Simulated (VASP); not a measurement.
Calculation: PBE GGA, VASP's PBE PAW potentials (set 64) (plane waves; VASP).

VASP input:

POSCAR:
```
HfO2
4.9451040
  0.0000000000   0.5000000000   0.5000000000
  0.5000000000   0.0000000000   0.5000000000
  0.5000000000   0.5000000000   0.0000000000
Hf O
1 2
Cart
  0.0000000000   0.0000000000   0.0000000000
  0.7500000000   0.7500000000   0.7500000000
  0.2500000000   0.2500000000   0.2500000000
```

KPOINTS:
```
Automatic mesh
0
Gamma
2 2 2
0 0 0
```

### INCAR
```
# general
SYSTEM  = HfO2
PREC    = Accurate
ENCUT   = 400   # plane-wave cut-off (eV)
LREAL   = F
LASPH   = T   # aspherical one-centre terms

# electronic loop
EDIFF   = 1E-6
NELM    = 100   # most electronic steps
ALGO    = Normal   # blocked Davidson
LMAXMIX = 6

# smearing
ISMEAR  = 0   # Gaussian
SIGMA   = 0.01   # width (eV)

# functional
GGA     = PE   # PBE

# ions
ISIF    = 2   # forces and stress, cell fixed

# output
LWAVE   = F
LCHARG  = F
```

POTCAR, in this order: Hf_pv O (PBE.64 set). Program: vasp_std.

Output of the run:

File OSZICAR:
```
       N       E                     dE             d eps       ncg     rms          rms(c)
DAV:   1     0.776553748569E+02    0.77655E+02   -0.11545E+04    90   0.121E+03
DAV:   2    -0.331881510059E+02   -0.11084E+03   -0.10761E+03   125   0.290E+02
DAV:   3    -0.355040034024E+02   -0.23159E+01   -0.23145E+01   104   0.431E+01
DAV:   4    -0.355159618730E+02   -0.11958E-01   -0.11958E-01   118   0.325E+00
DAV:   5    -0.355160723476E+02   -0.11047E-03   -0.11047E-03   104   0.265E-01    0.585E+01
DAV:   6    -0.296771481673E+02    0.58389E+01   -0.28437E+01    97   0.381E+01    0.538E+01
DAV:   7    -0.295833515526E+02    0.93797E-01   -0.58841E-01    90   0.690E+00    0.346E+01
DAV:   8    -0.295546846603E+02    0.28667E-01   -0.15184E-01    90   0.409E+00    0.437E+00
DAV:   9    -0.295498855077E+02    0.47992E-02   -0.24518E-02   104   0.136E+00    0.140E+00
DAV:  10    -0.295499575897E+02   -0.72082E-04   -0.33212E-03    90   0.477E-01    0.420E-01
DAV:  11    -0.295499283474E+02    0.29242E-04   -0.25017E-04    97   0.142E-01    0.223E-01
DAV:  12    -0.295499327596E+02   -0.44122E-05   -0.40670E-05   105   0.471E-02    0.447E-02
DAV:  13    -0.295499335000E+02   -0.74037E-06   -0.36171E-06   104   0.149E-02
   1 F= -.29549933E+02 E0= -.29549933E+02  d E =-.144723E-20
```

### OUTCAR
```
------------------------ aborting loop because EDIFF is reached ----------------------------------------
  FORCE on cell =-STRESS in cart. coord.  units (eV):
  Direction    XX          YY          ZZ          XY          YZ          ZX
  --------------------------------------------------------------------------------------
  Total        4.1578204      4.1578204      4.1578204      0.0000000     -0.0000000      0.0000000
  in kB      220.3484539    220.3484539    220.3484539      0.0000000     -0.0000000      0.0000000
  external PRESSURE =     220.3484539 kB  Pullay stress =       0.0000000 kB
  volume of cell :       30.23
      direct lattice vectors                 reciprocal lattice vectors
     0.000000000  2.472552000  2.472552000    -0.202220216  0.202220216  0.202220216
     2.472552000  0.000000000  2.472552000     0.202220216 -0.202220216  0.202220216
     2.472552000  2.472552000  0.000000000     0.202220216  0.202220216 -0.202220216
 POSITION                                       TOTAL-FORCE (eV/Angst)
 -----------------------------------------------------------------------------------
      0.00000      0.00000      0.00000         0.000000      0.000000      0.000000
      3.70883      3.70883      3.70883         0.000000     -0.000000      0.000000
      1.23628      1.23628      1.23628        -0.000000     -0.000000     -0.000000
 -----------------------------------------------------------------------------------
    total drift:                               -0.000000      0.000000      0.000000
  FREE ENERGIE OF THE ION-ELECTRON SYSTEM (eV)
  ---------------------------------------------------
  free  energy   TOTEN  =       -29.5499335000 eV

  energy  without entropy=      -29.5499335000  energy(sigma->0) =      -29.54993350
```
(Selected blocks of OUTCAR.)

### OUTCAR
```
 val. band max:        5.1296895081   @ k =   0.5000   0.5000   0.0000

 cond. band min:       8.9205810167   @ k =   0.0000   0.0000   0.0000


 Fermi energy:         5.1943627431

 k-point     1 :       0.0000    0.0000    0.0000
  band No.  band energies     occupation
      1     -24.5770      2.00000
      2     -24.5770      2.00000
      3     -24.5770      2.00000
      4     -14.1318      2.00000
      5     -10.6776      2.00000
      6      -0.7983      2.00000
      7      -0.7983      2.00000
      8      -0.7983      2.00000
      9       4.4645      2.00000
     10       4.4646      2.00000
     11       4.4646      2.00000
     12       8.9206      0.00000
     13       8.9206      0.00000
     14      11.4270      0.00000
     15      16.3284      0.00000

 k-point     2 :       0.5000    0.0000    0.0000
  band No.  band energies     occupation
      1     -25.1701      2.00000
      2     -24.6445      2.00000
      3     -24.6445      2.00000
      4     -12.7831      2.00000
      5     -11.3628      2.00000
      6       0.3130      2.00000
      7       0.3130      2.00000
      8       1.9119      2.00000
      9       2.1702      2.00000
     10       3.1657      2.00000
     11       3.1658      2.00000
     12       9.7489      0.00000
     13       9.7489      0.00000
     14      12.5802      0.00000
     15      14.3087      0.00000

 k-point     3 :       0.5000    0.5000    0.0000
  band No.  band energies     occupation
      1     -25.2037      2.00000
      2     -24.7447      2.00000
      3     -24.7447      2.00000
      4     -12.2053      2.00000
      5     -11.5214      2.00000
      6      -1.9519      2.00000
      7       1.4346      2.00000
      8       1.4346      2.00000
      9       3.3977      2.00000
     10       3.3977      2.00000
     11       5.1297      2.00000
     12       8.9259      0.00000
     13      10.7503      0.00000
     14      12.2310      0.00000
     15      13.7396      0.00000
```

At this cut-off the stress carries a Pulay error, which pulls relaxed volumes low.  Unless said otherwise, spin-orbit coupling is left out, though it shifts the bands of the heavy elements here.

The structure is cubic fluorite HfO2 (Fm-3m) from a computed database, with its cell rescaled; how it stands against other phases isn't given here. The cell was not relaxed at this level and is strongly compressed, hence the pressure of about 220 kB. The k-mesh is coarse (spacing up to 1.10 per Å, 2π included), so the numbers may not be converged in it. The run is one of a series of settings (KPOINTS 2×2×2 Γ-centred mesh against the base run), some of them coarse on purpose.
